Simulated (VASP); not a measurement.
Write the native input for VASP 6.6.1 that does the following.

| Property | Result |
| --- | --- |
| Task | single point |
| Functional | PBE |
| Dispersion | D3(BJ) |
| Potentials or basis | VASP PAW PBE potentials, release 64 (C) |
| Cutoff | 520 eV |
| k mesh | 2 × 2 × 1 |
| Occupations | fermi-dirac, width 0.02 eV |
| Spin | no spin polarisation |
| Dipole correction | no |
| Further INCAR settings | LREAL = Auto; ALGO = Normal; EDIFF = 1e-06; NBANDS = 86 |

The structure of C lies in POSCAR:

```
C
1.0
    9.8640000000      0.0000000000      0.0000000000
   -4.9320000000      8.5424750000      0.0000000000
    0.0000000000      0.0000000000     11.0000000000
C
32
Direct
   77.3645214176     63.4963988774     -5.3211000000
  -10.4904710033    -10.8495956968     14.2244909091
    0.0040503970      3.7067828703     -1.7132636364
    0.5373430978    -25.0797339179    -57.5515909091
   -6.8967478560     15.2195821469    -24.5373545455
  -39.2791631720    -42.3526085824     -0.0950363636
  -28.7518622683    -23.0524877158     -5.6949454545
   11.8188045526      2.0215101595      5.8333545455
    4.8225015610    -14.6388371052     -8.6357636364
   -8.1353895587    -22.3351546244     17.4454727273
   -4.5783389320     -5.9258587236      3.2134545455
   -0.7246538579     -1.1460027685     -4.2703181818
  -11.6251575422    -14.9660490666    -19.6507909091
   -8.2432769902     -9.7980503308     12.0579909091
   -2.4441458359    -26.0428739914    -17.4078000000
    2.1079655967      4.0293942915     -0.7972727273
   17.1585876892     22.6090448026     -1.8496181818
  -19.4923082245    -36.2459708691      9.8515272727
    8.6202018095     21.4981489557     -0.7509090909
  100.2012048772   -237.3922779991    127.8916000000
    7.4622000252     -2.2959973544     -4.7748181818
   11.2612864593     29.4911252301    -10.7294818182
   30.2728273004     23.8206140492     -3.7218181818
  -21.1048069867    -29.8489489287     13.2508727273
    2.4925802384     39.5319974598     43.4979636364
    1.8610084797     20.1378523203      8.0854272727
   42.8236705891     62.2129535059      8.8869090909
    5.0040597051    -12.3323509873     -3.3398181818
  -85.4893746460    232.1151071557   -116.4957090909
   -5.6871024384     26.0074861208     36.5393636364
  -66.8267022157    -56.8501400355     -9.8857000000
   11.5720724857     19.7807427004     -0.6884181818
```

These files were run (other wordings do the same):

INCAR

```
SYSTEM = C
  ALGO = Normal
  EDIFF = 1E-6
  ENCUT = 520
  GGA = PE
  ISIF = 2
  ISMEAR = -1
  IVDW = 12
  LASPH = .TRUE.
  LCHARG = .FALSE.
  LREAL = Auto
  LWAVE = .FALSE.
  NBANDS = 86
  NELM = 100
  PREC = Accurate
  SIGMA = 0.02
```

KPOINTS

```
k-points
0
G
  2 2 1
  0 0 0
```

Potentials or basis: VASP PAW PBE potentials, release 64 (C).

Run with:

```console
$ cat potpaw_PBE.64/C/POTCAR > POTCAR
$ mpirun -np 1 vasp_std > vasp.out
```

Results of the run:

```yaml
Largest_force: 139.163 eV/Å
Band_gap_on_the_k_mesh: zero (bands 64 and 65 overlap by 0.01 eV)
Dispersion_energy_per_atom: -0.081 eV
```

Caveat: the k points lie up to 0.57 Å⁻¹ apart; atoms lie so close that the PAW spheres overlap strongly, which falsifies energies and pressures; the atoms stand as in a frame of molecular dynamics.

Wall time 30 min on 1 thread of Oxide Virtual Turin-like Processor (shared host), peak memory 1 GiB.
